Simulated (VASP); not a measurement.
Level of theory: PBEsol GGA, VASP's PBE PAW potentials (set 64) (plane waves; VASP).

A VASP calculation is set up with these files.

File KPOINTS:
```
Automatic mesh
0
Gamma
8 8 5
0 0 0
```

POSCAR:
```
PbI2
1
    4.7266230000     0.0000000000     0.0000000000
   -2.3633120000     4.0933760000     0.0000000000
    0.0000000000     0.0000000000     7.4362790000
Pb I
1 2
Direct
  0.0000000000   0.0000000000   0.0000000000
  0.6666670000   0.3333330000   0.7409500000
  0.3333330000   0.6666670000   0.2590500000
```

**INCAR**
```
SYSTEM=PbI2
PREC=Accurate; ENCUT=300; LREAL=.FALSE.
LASPH=.TRUE.
EDIFF=1E-6; NELM=100; ALGO=Normal
LMAXMIX=4
ISMEAR=-1; SIGMA=0.05
GGA=PS
ISIF=2
LWAVE=.FALSE.; LCHARG=.FALSE.
```

POTCAR, in this order: Pb_d I (PBE.64 set). Program: vasp_std.

What VASP printed:

**OSZICAR**
```
       N       E                     dE             d eps       ncg     rms          rms(c)
DAV:   1     0.184545607542E+03    0.18455E+03   -0.89243E+03  1496   0.871E+02
DAV:   2     0.517545656999E+01   -0.17937E+03   -0.17632E+03  1888   0.277E+02
DAV:   3    -0.904599742896E+01   -0.14221E+02   -0.14131E+02  1670   0.826E+01
DAV:   4    -0.947507184612E+01   -0.42907E+00   -0.42886E+00  2024   0.206E+01
DAV:   5    -0.948049048744E+01   -0.54186E-02   -0.54183E-02  1722   0.161E+00    0.302E+00
DAV:   6    -0.922524183436E+01    0.25525E+00   -0.65551E-01  1740   0.521E+00    0.198E+00
DAV:   7    -0.921133076235E+01    0.13911E-01   -0.19988E-01  1602   0.219E+00    0.970E-01
DAV:   8    -0.921267988696E+01   -0.13491E-02   -0.26103E-02  1502   0.144E+00    0.208E-01
DAV:   9    -0.921239040679E+01    0.28948E-03   -0.55926E-03  1576   0.525E-01    0.925E-02
DAV:  10    -0.921246693852E+01   -0.76532E-04   -0.54591E-04  1530   0.180E-01    0.286E-02
DAV:  11    -0.921248508296E+01   -0.18144E-04   -0.61468E-05  1576   0.454E-02    0.164E-02
DAV:  12    -0.921248478927E+01    0.29369E-06   -0.10826E-05  1702   0.190E-02    0.569E-03
DAV:  13    -0.921248494475E+01   -0.15548E-06   -0.80001E-07   978   0.501E-03
   1 F= -.92124849E+01 E0= -.92124849E+01  d E =-.107726E-09
```

**OUTCAR**
```
------------------------ aborting loop because EDIFF is reached ----------------------------------------
  FORCE on cell =-STRESS in cart. coord.  units (eV):
  Direction    XX          YY          ZZ          XY          YZ          ZX
  --------------------------------------------------------------------------------------
  Total       -2.2325668     -2.2325672     -2.1985008      0.0000003      0.0000000     -0.0000000
  in kB      -24.8614679    -24.8614728    -24.4821150      0.0000030      0.0000000     -0.0000000
  external PRESSURE =     -24.7350185 kB  Pullay stress =       0.0000000 kB
  volume of cell :      143.88
      direct lattice vectors                 reciprocal lattice vectors
     4.726623000  0.000000000  0.000000000     0.211567540  0.122148590  0.000000000
    -2.363312000  4.093376000  0.000000000     0.000000000  0.244297128  0.000000000
     0.000000000  0.000000000  7.436279000     0.000000000  0.000000000  0.134475858
  FREE ENERGIE OF THE ION-ELECTRON SYSTEM (eV)
  ---------------------------------------------------
  free  energy   TOTEN  =        -9.2124849448 eV

  energy  without entropy=       -9.2124849446  energy(sigma->0) =       -9.21248494
```
(Selected blocks of OUTCAR.)

At this cut-off the stress carries a Pulay error, which pulls relaxed volumes low.

The structure comes from a computed database's PbI2 entry; how it stands against other phases isn't given here. The cell was not relaxed at this level.
